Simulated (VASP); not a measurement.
These are revPBE GGA, VASP's PBE PAW potentials (set 64) (plane waves; VASP) values and carry that method's errors.

Input for VASP

POSCAR:
```
PbSe
1
    0.0000000000     3.0600000000     3.0600000000
    3.0600000000     0.0000000000     3.0600000000
    3.0600000000     3.0600000000     0.0000000000
Pb Se
1 1
Direct
  0.0000000000   0.0000000000   0.0000000000
  0.5000000000   0.5000000000   0.5000000000
```

**INCAR**
```
EDIFF = 1E-6
NSW = 60
ENCUT = 520
GGA = RE
LCHARG = .FALSE.
LASPH = .TRUE.   ! aspherical one-centre terms
LREAL = .FALSE.   ! projection in real space or not
LMAXMIX = 4   ! l cut-off of mixed one-centre charges
ISMEAR = 0
NELM = 100
ISIF = 3   ! ions, shape and volume
IBRION = 2   ! conjugate gradients
ALGO = Normal
PREC = Accurate
SYSTEM = PbSe
LWAVE = .FALSE.
EDIFFG = -0.01   ! ionic stop
SIGMA = 0.05   ! width (eV)
```

**KPOINTS**
```
Automatic
0
Gamma
  7 7 7
```

POTCAR, in this order: Pb_d Se (PBE.64 set). Program: vasp_std.

The resulting files:

### OUTCAR
```
 ion  position               nearest neighbor table
   1  0.000  0.000  0.000-   2 3.06   2 3.06   2 3.06   2 3.06   2 3.06   2 3.06
   2  0.500  0.500  0.500-   1 3.06   1 3.06   1 3.06   1 3.06   1 3.06   1 3.06
  LATTYP: Found a face centered cubic cell.
 ALAT       =     6.1200000000
 Subroutine PRICEL returns:
 Original cell was already a primitive cell.
 Subroutine GETGRP returns: Found 48 space group operations
The static configuration has the point symmetry O_h .
The dynamic configuration has the point symmetry O_h .
 Subroutine INISYM returns: Found 48 space group operations
 Subroutine IBZKPT returns following result:
 Found     20 irreducible k-points:

 Following reciprocal coordinates:
            Coordinates               Weight
  0.000000  0.000000  0.000000      1.000000
  0.142857  0.000000  0.000000      8.000000
  0.285714  0.000000  0.000000      8.000000
  0.428571  0.000000  0.000000      8.000000
  0.142857  0.142857  0.000000      6.000000
  0.285714  0.142857  0.000000     24.000000
  0.428571  0.142857  0.000000     24.000000
 -0.428571  0.142857  0.000000     24.000000
 -0.285714  0.142857  0.000000     24.000000
 -0.142857  0.142857  0.000000     12.000000
  0.285714  0.285714  0.000000      6.000000
  0.428571  0.285714  0.000000     24.000000
 -0.428571  0.285714  0.000000     24.000000
 -0.285714  0.285714  0.000000     12.000000
  0.428571  0.428571  0.000000      6.000000
 -0.428571  0.428571  0.000000     12.000000
  0.428571  0.285714  0.142857     24.000000
 -0.428571  0.285714  0.142857     48.000000
 -0.428571  0.428571  0.142857     24.000000
 -0.285714  0.428571  0.142857     24.000000
   k-points           NKPTS =     20   k-points in BZ     NKDIM =     20   number of bands    NBANDS=     14
   number of dos      NEDOS =    301   number of ions     NIONS =      2
   total plane-waves  NPLWV =  32768
   dimension x,y,z NGX =    32 NGY =   32 NGZ =   32
   dimension x,y,z NGXF=    64 NGYF=   64 NGZF=   64
   ions per type =               1   1
   PREC   = accura    normal or accurate (medium, high low for compatibility)
   ISTART =      0    job   : 0-new  1-cont  2-samecut
   ICHARG =      2    charge: 1-file 2-atom 10-const
   ISPIN  =      1    spin polarized calculation?
   LNONCOLLINEAR =      F non collinear calculations
   LSORBIT =      F    spin-orbit coupling
   INIWAV =      1    electr: 0-lowe 1-rand  2-diag
   ENCUT  =  520.0 eV  38.22 Ry    6.18 a.u.   8.05  8.05  8.05*2*pi/ulx,y,z
   NELM   =    100;   NELMIN=  2; NELMDL= -5     # of ELM steps
   EDIFF  = 0.1E-05   stopping-criterion for ELM
   LREAL  =      F    real-space projection
   NLSPLINE    = F    spline interpolate recip. space projectors
   LMAXMIX     =    4 max onsite mixed and CHGCAR
   VOSKOWN=      0    Vosko Wilk Nusair interpolation
   EDIFFG = -.1E-01   stopping-criterion for IOM
   NSW    =     60    number of steps for IOM
   NBLOCK =      1;   KBLOCK =     60    inner block; outer block
   IBRION =      2    ionic relax: 0-MD 1-quasi-New 2-CG
   NFREE  =      1    steps in history (QN), initial steepest desc. (CG)
   ISIF   =      3    stress and relaxation
   ISYM   =      2    0-nonsym 1-usesym 2-fastsym
   TEIN   =    0.0    initial temperature
   TEBEG  =    0.0;   TEEND  =   0.0 temperature during run
   SMASS  =  -3.00    Nose mass-parameter (am)
   PSTRESS=    0.0 pullay stress
   NELECT =      20.0000    total number of electrons
   EFERMI =   0.00;   METHOD = LEGACY
   ISMEAR =     0;   SIGMA  =   0.05  broadening in eV -4-tet -1-fermi 0-gaus
   IALGO  =     38    algorithm
   LDIAG  =      T    sub-space diagonalisation (order eigenvalues)
   IMIX   =      4    mixing-type and parameters
     AMIX     =   0.40;   BMIX     =  1.00
     AMIX_MAG =   1.60;   BMIX_MAG =  1.00
...
```

### OSZICAR
```
       N       E                     dE             d eps       ncg     rms          rms(c)
DAV:   1     0.159029675542E+03    0.15903E+03   -0.95625E+03   560   0.144E+03
DAV:   2     0.445290564859E+01   -0.15458E+03   -0.15166E+03   596   0.351E+02
DAV:   3    -0.756765524709E+01   -0.12021E+02   -0.11907E+02   728   0.104E+02
DAV:   4    -0.782860779209E+01   -0.26095E+00   -0.26087E+00   616   0.188E+01
DAV:   5    -0.783755981464E+01   -0.89520E-02   -0.89520E-02   752   0.335E+00    0.288E+00
DAV:   6    -0.755704063308E+01    0.28052E+00   -0.73338E-01   780   0.672E+00    0.168E+00
DAV:   7    -0.755446562501E+01    0.25750E-02   -0.13683E-01   624   0.209E+00    0.911E-01
DAV:   8    -0.756022655789E+01   -0.57609E-02   -0.16559E-02   596   0.167E+00    0.169E-01
DAV:   9    -0.755983214558E+01    0.39441E-03   -0.27613E-03   848   0.646E-01    0.576E-02
DAV:  10    -0.755997474245E+01   -0.14260E-03   -0.31327E-04   596   0.124E-01    0.227E-02
DAV:  11    -0.755999734853E+01   -0.22606E-04   -0.14614E-04   662   0.136E-01    0.932E-03
DAV:  12    -0.755999753077E+01   -0.18225E-06   -0.82334E-06   698   0.201E-02
   1 F= -.75599975E+01 E0= -.75599975E+01  d E =-.756000E+01
       N       E                     dE             d eps       ncg     rms          rms(c)
DAV:   1    -0.913465176254E+01   -0.15747E+01   -0.54912E+01   686   0.148E+02    0.648E+00
DAV:   2    -0.785207427130E+01    0.12826E+01   -0.27165E+00   680   0.291E+01    0.253E+00
DAV:   3    -0.760250531196E+01    0.24957E+00   -0.11196E+00   686   0.178E+01    0.436E-01
DAV:   4    -0.760390565123E+01   -0.14003E-02   -0.24202E-02   578   0.175E+00    0.207E-01
DAV:   5    -0.760407897586E+01   -0.17332E-03   -0.68943E-03   686   0.114E+00    0.858E-02
DAV:   6    -0.760389924567E+01    0.17973E-03   -0.83595E-04   704   0.547E-01    0.200E-02
DAV:   7    -0.760390668133E+01   -0.74357E-05   -0.23535E-05   606   0.519E-02    0.700E-03
DAV:   8    -0.760391389153E+01   -0.72102E-05   -0.10248E-05   602   0.395E-02    0.228E-03
DAV:   9    -0.760391451528E+01   -0.62375E-06   -0.17069E-06   564   0.168E-02
   2 F= -.76039145E+01 E0= -.76039145E+01  d E =-.439170E-01
       N       E                     dE             d eps       ncg     rms          rms(c)
DAV:   1    -0.768642059211E+01   -0.82507E-01   -0.24974E+00   686   0.276E+01    0.150E+00
DAV:   2    -0.761837021077E+01    0.68050E-01   -0.13754E-01   686   0.675E+00    0.555E-01
DAV:   3    -0.760713714510E+01    0.11233E-01   -0.50711E-02   686   0.380E+00    0.113E-01
DAV:   4    -0.760730139468E+01   -0.16425E-03   -0.10971E-03   566   0.331E-01    0.452E-02
DAV:   5    -0.760732709475E+01   -0.25700E-04   -0.13400E-04   696   0.153E-01    0.227E-02
DAV:   6    -0.760733367723E+01   -0.65825E-05   -0.13598E-05   608   0.482E-02    0.282E-03
DAV:   7    -0.760733240579E+01    0.12714E-05   -0.95571E-07   418   0.118E-02    0.150E-03
DAV:   8    -0.760733165758E+01    0.74821E-06   -0.47550E-07   286   0.116E-02
   3 F= -.76073317E+01 E0= -.76073317E+01  d E =-.473341E-01
```

File OUTCAR:
```
------------------------ aborting loop because EDIFF is reached ----------------------------------------
  FORCE on cell =-STRESS in cart. coord.  units (eV):
  Direction    XX          YY          ZZ          XY          YZ          ZX
  --------------------------------------------------------------------------------------
  Total        0.0032603      0.0032603      0.0032603     -0.0000000     -0.0000000      0.0000000
  in kB        0.0847006      0.0847006      0.0847006     -0.0000000     -0.0000000      0.0000000
  external PRESSURE =       0.0847006 kB  Pullay stress =       0.0000000 kB
  volume of cell :       61.67
      direct lattice vectors                 reciprocal lattice vectors
    -0.000000000  3.135828576  3.135828576    -0.159447491  0.159447491  0.159447491
     3.135828576 -0.000000000  3.135828576     0.159447491 -0.159447491  0.159447491
     3.135828576  3.135828576 -0.000000000     0.159447491  0.159447491 -0.159447491
  FREE ENERGIE OF THE ION-ELECTRON SYSTEM (eV)
  ---------------------------------------------------
  free  energy   TOTEN  =        -7.6073316576 eV

  energy  without entropy=       -7.6073316576  energy(sigma->0) =       -7.60733166

 reached required accuracy - stopping structural energy minimisation
```
(Selected blocks of OUTCAR.)

File CONTCAR:
```
PbSe
   1.00000000000000
    -0.0000000000000000    3.1358285759763831    3.1358285759763831
     3.1358285759763831   -0.0000000000000000    3.1358285759763831
     3.1358285759763831    3.1358285759763831   -0.0000000000000000
  Pb              Se
     1     1
Direct
     0.0000000000000000    0.0000000000000000    0.0000000000000000
     0.5000000000000000    0.5000000000000000    0.5000000000000000
```

Energy and stress use the plane-wave basis of the starting cell.

The compound is PbSe in the rock salt structure. This run relaxes it. Symmetry was kept, so distortions that lower it aren't found.
